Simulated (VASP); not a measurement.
# ZnRe3 (Pm-3m) in VASP: notebook

ZnRe3 is run at these levels: PBEsol; tasks: relaxation of cell and atoms, single point.

Everything below comes from runs of VASP 6.6.1. Logs are shortened: lines on timing, memory, paths and dates and some standing lists are left out, and cuts for length are marked.

## 1. The cell of the first run

It takes space group Pm-3m (No. 221, cubic). The conventional cell has a = 3.845 Å, b = 3.845 Å, c = 3.845 Å, α = 90.00°, β = 90.00°, γ = 90.00°. Zn (site symmetry m-3m) has 12 Re at 2.72 Å within 3.6 Å. Re (site symmetry 4/mmm) has 4 Zn at 2.72 Å and 8 Re at 2.72 Å within 3.6 Å.

## 2. Relaxation of cell and atoms, PBEsol

INCAR reads:

```
SYSTEM = ZnRe3
PREC = Accurate ; ENCUT = 600
EDIFF = 1E-7 ; ISMEAR = -1
SIGMA = 0.05 ; LREAL = .False.
LASPH = .True. ; NELM = 120
ALGO = Normal ; ISIF = 3
LWAVE = .False. ; LCHARG = .False.
GGA = PS ; IBRION = 2
NSW = 80 ; EDIFFG = -0.02
GGA_COMPAT = .False. ; NELMIN = 4
```

KPOINTS reads:

```
regular mesh
0
Gamma
  7 7 7
  0 0 0
```

POSCAR reads:

```
ZnRe3
1.0
    3.8450294826      0.0000000000      0.0000000000
    0.0000000000      3.8450294826      0.0000000000
    0.0000000000      0.0000000000      3.8450294826
Zn Re
1 3
Direct
    0.0000000000      0.0000000000      0.0000000000
    0.0000000000      0.5000000000      0.5000000000
    0.5000000000      0.0000000000      0.5000000000
    0.5000000000      0.5000000000      0.0000000000
```

Potentials or basis: VASP PAW PBE potentials, release 64 (Zn, Re).

Run with:

```bash
cat potpaw_PBE.64/Zn/POTCAR potpaw_PBE.64/Re/POTCAR > POTCAR
mpirun -np 1 vasp_std > vasp.out
```

OUTCAR:

```text
SYSTEM = ZnRe3
   PREC = Accurate
   ENCUT = 600
   EDIFF = 1E-7
   ISMEAR = -1
   LREAL = .False.
   LASPH = .True.
   NELM = 120
   ISIF = 3
   GGA = PS
   IBRION = 2
   NSW = 80
   EDIFFG = -0.02
   NELMIN = 4

 ion  position               nearest neighbor table
   1  0.000  0.000  0.000-   2 2.72   3 2.72   4 2.72   2 2.72   3 2.72   2 2.72   4 2.72   2 2.72
                             3 2.72   4 2.72   3 2.72   4 2.72
   2  0.000  0.500  0.500-   1 2.72   3 2.72   4 2.72   1 2.72   4 2.72   1 2.72   3 2.72   1 2.72
                             3 2.72   4 2.72   4 2.72   3 2.72
   3  0.500  0.000  0.500-   1 2.72   2 2.72   4 2.72   1 2.72   4 2.72   2 2.72   4 2.72   4 2.72
                             1 2.72   2 2.72   1 2.72   2 2.72
   4  0.500  0.500  0.000-   1 2.72   2 2.72   3 2.72   2 2.72   3 2.72   1 2.72   3 2.72   3 2.72
                             1 2.72   2 2.72   2 2.72   1 2.72

  LATTYP: Found a simple cubic cell.
 ALAT       =     3.8450294826

  Lattice vectors:

 A1 = (   3.8450294826,   0.0000000000,   0.0000000000)
 A2 = (   0.0000000000,   3.8450294826,   0.0000000000)
 A3 = (   0.0000000000,   0.0000000000,   3.8450294826)

Analysis of symmetry for initial positions (statically):
=====================================================================
 Subroutine PRICEL returns:
 Original cell was already a primitive cell.

 Routine SETGRP: Setting up the symmetry group for a
 simple cubic supercell.

 Subroutine GETGRP returns: Found 48 space group operations
 (whereof 48 operations were pure point group operations)
 out of a pool of 48 trial point group operations.

The static configuration has the point symmetry O_h .

Analysis of symmetry for dynamics (positions and initial velocities):
=====================================================================
 Subroutine PRICEL returns:
 Original cell was already a primitive cell.

 Routine SETGRP: Setting up the symmetry group for a
 simple cubic supercell.

 Subroutine GETGRP returns: Found 48 space group operations
 (whereof 48 operations were pure point group operations)
 out of a pool of 48 trial point group operations.

The dynamic configuration has the point symmetry O_h .

 Subroutine INISYM returns: Found 48 space group operations
 (whereof 48 operations are pure point group operations),
 and found     1 'primitive' translations

----------------------------------------------------------------------------------------

                                     Primitive cell

  volume of cell :      56.8459

  direct lattice vectors                    reciprocal lattice vectors
     3.845029483  0.000000000  0.000000000     0.260076029  0.000000000  0.000000000
     0.000000000  3.845029483  0.000000000     0.000000000  0.260076029  0.000000000
     0.000000000  0.000000000  3.845029483     0.000000000  0.000000000  0.260076029

  length of vectors
     3.845029483  3.845029483  3.845029483     0.260076029  0.260076029  0.260076029

  position of ions in fractional coordinates (direct lattice)
     0.000000000  0.000000000  0.000000000
     0.000000000  0.500000000  0.500000000
     0.500000000  0.000000000  0.500000000
     0.500000000  0.500000000  0.000000000

  ion indices of the primitive-cell ions
   primitive index   ion index
                 1           1
                 2           2
                 3           3
                 4           4

----------------------------------------------------------------------------------------

 KPOINTS: regular mesh

Automatic generation of k-mesh.
 Grid dimensions read from file:
 generate k-points for:    7    7    7

 Generating k-lattice:

  Cartesian coordinates                     Fractional coordinates (reciprocal lattice)
     0.037153718  0.000000000  0.000000000     0.142857143  0.000000000  0.000000000
     0.000000000  0.037153718  0.000000000     0.000000000  0.142857143  0.000000000
     0.000000000  0.000000000  0.037153718     0.000000000  0.000000000  0.142857143

  Length of vectors
     0.037153718  0.037153718  0.037153718

  Shift w.r.t. Gamma in fractional coordinates (k-lattice)
     0.000000000  0.000000000  0.000000000

 Subroutine IBZKPT returns following result:
 ===========================================

 Found     20 irreducible k-points:

 Following reciprocal coordinates:
            Coordinates               Weight
  0.000000  0.000000  0.000000      1.000000
  0.142857  0.000000  0.000000      6.000000
  0.285714  0.000000  0.000000      6.000000
  0.428571  0.000000  0.000000      6.000000
  0.142857  0.142857  0.000000     12.000000
  0.285714  0.142857  0.000000     24.000000
[... 12 lines left out ...]
  0.428571  0.428571  0.285714     24.000000
  0.428571  0.428571  0.428571      8.000000
   k-points           NKPTS =     20   k-points in BZ     NKDIM =     20   number of bands    NBANDS=     20
   number of dos      NEDOS =    301   number of ions     NIONS =      4
   total plane-waves  NPLWV =  32768
   dimension x,y,z NGX =    32 NGY =   32 NGZ =   32
   dimension x,y,z NGXF=    64 NGYF=   64 NGZF=   64
   ions per type =               1   3
   NGX,Y,Z   is equivalent  to a cutoff of  13.84, 13.84, 13.84 a.u.
   NGXF,Y,Z  is equivalent  to a cutoff of  27.67, 27.67, 27.67 a.u.
 SYSTEM =  ZnRe3
   PREC   = accura    normal or accurate (medium, high low for compatibility)
   ISTART =      0    job   : 0-new  1-cont  2-samecut
   ICHARG =      2    charge: 1-file 2-atom 10-const
   ISPIN  =      1    spin polarized calculation?
   LNONCOLLINEAR =      F non collinear calculations
   LSORBIT =      F    spin-orbit coupling
   LASPH  =      T    aspherical Exc in radial PAW
   ENCUT  =  600.0 eV  44.10 Ry    6.64 a.u.   7.68  7.68  7.68*2*pi/ulx,y,z
   NELM   =    120;   NELMIN=  4; NELMDL= -5     # of ELM steps
   EDIFF  = 0.1E-06   stopping-criterion for ELM
   LREAL  =      F    real-space projection
   EDIFFG = -.2E-01   stopping-criterion for IOM
   NSW    =     80    number of steps for IOM
   IBRION =      2    ionic relax: 0-MD 1-quasi-New 2-CG
   NFREE  =      1    steps in history (QN), initial steepest desc. (CG)
   ISIF   =      3    stress and relaxation
   ISYM   =      2    0-nonsym 1-usesym 2-fastsym
   POTIM  = 0.5000    time-step for ionic-motion
   TEBEG  =    0.0;   TEEND  =   0.0 temperature during run
   PSTRESS=    0.0 pullay stress
   NELECT =      33.0000    total number of electrons
   NUPDOWN=      -1.0000    fix difference up-down
   EMIN   =  10.00;   EMAX   =-10.00  energy-range for DOS
   EFERMI =   0.00;   METHOD = LEGACY
   ISMEAR =    -1;   SIGMA  =   0.05  broadening in eV -4-tet -1-fermi 0-gaus
   EFERMI_NEDOS =   21; number of points for ismear=-14 and -15
   IALGO  =     38    algorithm
   IMIX   =      4    mixing-type and parameters
     AMIX     =   0.40;   BMIX     =  1.00
     AMIX_MAG =   1.60;   BMIX_MAG =  1.00
  volume/ion in A,a.u.               =      14.21        95.90
  Fermi-wavevector in a.u.,A,eV,Ry     =   1.365672  2.580746 25.375690  1.865061
  Thomas-Fermi vector in A             =   2.491880
   LORBIT       =      0    0 simple, 1 ext, 2 COOP (PROOUT), +10 PAW based schemes
   GGA     = PS    functional components
   LHFCALC =     F    Hartree Fock is set to
   AEXX    =    0.0000 exact exchange contribution
   IVDW    =     0    specifies the selected vdW correction
   LEPSILON=     F    determine dielectric tensor
   LRPA    =     F    only Hartree local field effects (RPA)
 conjugate gradient relaxation of ions
 non-spin polarized calculation
  energy-cutoff  :      600.00
  volume of cell :       56.85
 maximum number of plane-waves:      1916
 NGX is ok and might be reduce to    32
   NGX = 15   NGY = 15   NGZ = 15

--------------------------------------- Ionic step        1  -------------------------------------------

 number of electron      32.9999986 magnetization

 Free energy of the ion-electron system (eV)
  ---------------------------------------------------
  ext. energy  EPLUGINS =         0.00000000
  ---------------------------------------------------
  free energy    TOTEN  =       -40.03046285 eV

  energy without entropy =      -39.98808297  energy(sigma->0) =      -40.00927291

------------------------ aborting loop because EDIFF is reached ----------------------------------------

  FORCE on cell =-STRESS in cart. coord.  units (eV):
  Direction    XX          YY          ZZ          XY          YZ          ZX
  --------------------------------------------------------------------------------------
  -------------------------------------------------------------------------------------
  Total        0.1835111      0.1835111      0.1835111      0.0000000      0.0000000     -0.0000000
  in kB        5.1721833      5.1721833      5.1721833      0.0000000      0.0000000     -0.0000000
  external PRESSURE =       5.1721833 kB  Pullay stress =       0.0000000 kB
[... 61 lines left out ...]
  energy  without entropy=      -39.9864797169  energy(sigma->0) =      -40.00783924

--------------------------------------- Ionic step        3  -------------------------------------------

 number of electron      32.9999986 magnetization

 Free energy of the ion-electron system (eV)
  ---------------------------------------------------
  ext. energy  EPLUGINS =         0.00000000
  ---------------------------------------------------
  free energy    TOTEN  =       -40.03060633 eV

  energy without entropy =      -39.98814449  energy(sigma->0) =      -40.00937541

 E-fermi :   7.4589     XC(G=0): -13.5630

 val. band max:        7.4158740500   @ k =   0.2857   0.2857   0.0000
 cond. band min:       7.4949810528   @ k =   0.0000   0.0000   0.0000
 fundamental gap:      0.0791070028
 Fermi energy:         7.4588785084

 k-point     1 :       0.0000    0.0000    0.0000
  band No.  band energies     occupation
      1      -3.4817      2.00000
      2      -1.0102      2.00000
      3      -1.0102      2.00000
      4      -0.7512      2.00000
      5      -0.7512      2.00000
      6      -0.7512      2.00000
[... 12 lines left out ...]
     19       9.5084      0.00000
[... 467 lines left out ...]
  FREE ENERGIE OF THE ION-ELECTRON SYSTEM (eV)
  ---------------------------------------------------
  free  energy   TOTEN  =       -40.0306063332 eV

  energy  without entropy=      -39.9881444852  energy(sigma->0) =      -40.00937541

 reached required accuracy - stopping structural energy minimisation
```

Wall time 1.8 min (1 thread of Intel Xeon 8481C, shared host); peak memory 0.2 GiB.

Results:

```yaml
Free_energy: -40.0306 eV
Relaxed_volume: 14.23 Å³/atom
Relaxed_cell: a = 3.847 Å, b = 3.847 Å, c = 3.847 Å, α = 90.00°, β = 90.00°, γ = 90.00°
Space_group_after_relaxing_to_0.1_Å: Pm-3m (No. 221)
Energy_gained_by_relaxing: 0.0 meV/atom
Ionic_steps: 3
Pressure_after_relaxing: 0.0 GPa
Band_gap_on_the_k_mesh: zero (an odd number of electrons rules out a gap without spin polarisation)
```

Step by step:
| step | energy change (eV) | largest force (eV/Å) | pressure (GPa) | volume (Å³) |
| --- | --- | --- | --- | --- |
| 1 | 0.0000 | 0.0000 | 0.52 | 56.85 |
| 2 | 0.0013 | 0.0000 | -1.55 | 57.22 |
| 3 | -0.0001 | 0.0000 | 0.01 | 56.94 |

Final structure:
```
Zn Re
1.0
     3.84709    0.00000    0.00000
     0.00000    3.84709    0.00000
     0.00000    0.00000    3.84709
Zn Re
1 3
Cartesian
  0.0000 0.0000 0.0000
  0.0000 1.9235 1.9235
  1.9235 0.0000 1.9235
  1.9235 1.9235 0.0000
```

Levels at points of the mesh, in eV from the Fermi level:
| k point | band 14 | band 15 | band 16 | band 17 | band 18 | band 19 |
| --- | --- | --- | --- | --- | --- | --- |
| (0.00, 0.00, 0.00) | 0.04 | 0.04 | 0.97 | 0.97 | 0.97 | 2.05 |

Caveat: the PAW data sets were made with another functional, which shifts forces and pressure a little; spin-orbit coupling is left out, which moves the levels of the heavy elements.

## 3. Relaxation of cell and atoms, PBEsol

This run uses another cell than the first one, of 14.86 Å³/atom.

INCAR reads:

```
SYSTEM = ZnRe3
ALGO = Normal
EDIFF = 1E-7
EDIFFG = -0.02
ENCUT = 600
GGA = PS
GGA_COMPAT = .False.
IBRION = 2
ISIF = 3
ISMEAR = -1
LASPH = .True.
LCHARG = .False.
LREAL = .False.
LWAVE = .False.
NELM = 120
NELMIN = 4
NSW = 80
PREC = Accurate
SIGMA = 0.05
```

KPOINTS reads:

```
k-points
0
Gamma
  7 7 7
  0 0 0
```

POSCAR reads:

```
ZnRe3
1.0
    3.9025000000      0.0000000000      0.0000000000
    0.0000000000      3.9025000000      0.0000000000
    0.0000000000      0.0000000000      3.9025000000
Zn Re
1 3
Direct
    0.0000000000      0.0000000000      0.0000000000
    0.0000000000      0.5000000000      0.5000000000
    0.5000000000      0.0000000000      0.5000000000
    0.5000000000      0.5000000000      0.0000000000
```

Potentials or basis: VASP PAW PBE potentials, release 64 (Zn, Re).

Run with:

```bash
cat potpaw_PBE.64/Zn/POTCAR potpaw_PBE.64/Re/POTCAR > POTCAR
mpirun -np 1 vasp_std > vasp.out
```

Wall time 1.8 min (1 thread of Intel Xeon (Emerald Rapids), shared host); peak memory 0.21 GiB.

It converged, with:

- Free energy: -40.0313 eV
- Relaxed volume: 14.24 Å³/atom
- Relaxed cell: a = 3.848 Å, b = 3.848 Å, c = 3.848 Å, α = 90.00°, β = 90.00°, γ = 90.00°
- Space group after relaxing (to 0.1 Å): Pm-3m (No. 221)
- Energy gained by relaxing: 24.7 meV/atom
- Ionic steps: 4
- Pressure after relaxing: -0.1 GPa
- Band gap on the k mesh: zero (an odd number of electrons rules out a gap without spin polarisation)

The path:
| step | energy change (eV) | largest force (eV/Å) | pressure (GPa) | volume (Å³) |
| --- | --- | --- | --- | --- |
| 1 | 0.0000 | 0.0000 | -12.19 | 59.43 |
| 2 | 0.8788 | 0.0000 | 52.38 | 50.23 |
| 3 | -0.0986 | 0.0000 | -0.69 | 57.06 |
| 4 | -0.0989 | 0.0000 | -0.10 | 56.96 |

Final structure:
```
CELL_PARAMETERS angstrom
3.84759 0.00000 0.00000
0.00000 3.84759 0.00000
0.00000 0.00000 3.84759
ATOMIC_POSITIONS crystal
Zn 0.00000 0.00000 0.00000
Re 0.00000 0.50000 0.50000
Re 0.50000 0.00000 0.50000
Re 0.50000 0.50000 0.00000
```

Levels at points of the mesh, in eV from the Fermi level:
```csv
k point,band 13,band 14,band 15,band 16,band 17,band 18,band 19,band 20
"(0.00, 0.00, 0.00)",0.04,0.04,0.04,0.97,0.97,0.97,2.05,2.05
```

Caveat: the PAW data sets were made with another functional, which shifts forces and pressure a little; spin-orbit coupling is left out, which moves the levels of the heavy elements.

## 4. Single point, PBEsol

INCAR reads:

```
PREC     = Accurate       # precision mode
ENCUT    = 600            # plane-wave cutoff, eV
EDIFF    = 1E-6           # SCF threshold, eV
ISMEAR   = -1             # smearing method
SIGMA    = 0.05           # smearing width, eV
LREAL    = False          # projectors in reciprocal space
LASPH    = True           # aspherical terms in the spheres
NELM     = 120            # most SCF steps
ALGO     = Normal         # electronic algorithm
ISIF     = 2              # what is computed and relaxed
LWAVE    = False          # write WAVECAR
LCHARG   = False          # write CHGCAR
GGA      = PS             # functional
NBANDS   = 24             # bands
GGA_COMPAT= False
```

KPOINTS reads:

```
regular mesh
0
Gamma
  7 7 7
```

POSCAR reads:

```
ZnRe3
1.0
    3.8450294826      0.0000000000      0.0000000000
    0.0000000000      3.8450294826      0.0000000000
    0.0000000000      0.0000000000      3.8450294826
Zn Re
1 3
Direct
    0.0000000000      0.0000000000      0.0000000000
    0.0000000000      0.5000000000      0.5000000000
    0.5000000000      0.0000000000      0.5000000000
    0.5000000000      0.5000000000      0.0000000000
```

Run with:

```bash
cat potpaw_PBE.64/Zn/POTCAR potpaw_PBE.64/Re/POTCAR > POTCAR
mpirun -np 1 vasp_std > vasp.out
```

Run time: 61 s. Hardware: 1 thread of Intel Xeon 8481C, shared host; peak memory 0.19 GiB.

Results (log left out):

* Free energy: -40.0305 eV
* Pressure: 0.5 GPa
* Band gap on the k mesh: zero (an odd number of electrons rules out a gap without spin polarisation)

Levels at points of the mesh, in eV from the Fermi level:
| k point | band 14 | band 15 | band 16 | band 17 | band 18 | band 19 |
| --- | --- | --- | --- | --- | --- | --- |
| (0.00, 0.00, 0.00) | 0.04 | 0.04 | 0.97 | 0.97 | 0.97 | 2.05 |

Caveat: the PAW data sets were made with another functional, which shifts forces and pressure a little; spin-orbit coupling is left out, which moves the levels of the heavy elements.

## 5. Overview

```tsv
task	cell	gap on the mesh (eV)	pressure (GPa)	relaxed volume (Å³/atom)
relaxation of cell and atoms	relaxed from a = 3.845 Å, 4 atoms	none	0.0	14.23
relaxation of cell and atoms	relaxed from a = 3.902 Å, 4 atoms	none	-0.1	14.24
single point	a = 3.845 Å, 4 atoms	none	0.5	-
```

Alike in all rows: level PBEsol; potentials or basis VASP PAW PBE potentials, release 64 (Zn, Re); no spin polarisation; k mesh 7 × 7 × 7; cutoff (eV) 600; smearing fermi-dirac 0.05 eV.

Caveats: the PAW data sets were made with another functional, which shifts forces and pressure a little; spin-orbit coupling is left out, which moves the levels of the heavy elements.

Total energies depend on the potentials used, so only differences within one code and one set of settings carry meaning.

The gap in the log of VASP goes by the Fermi energy; the results here count the filled bands.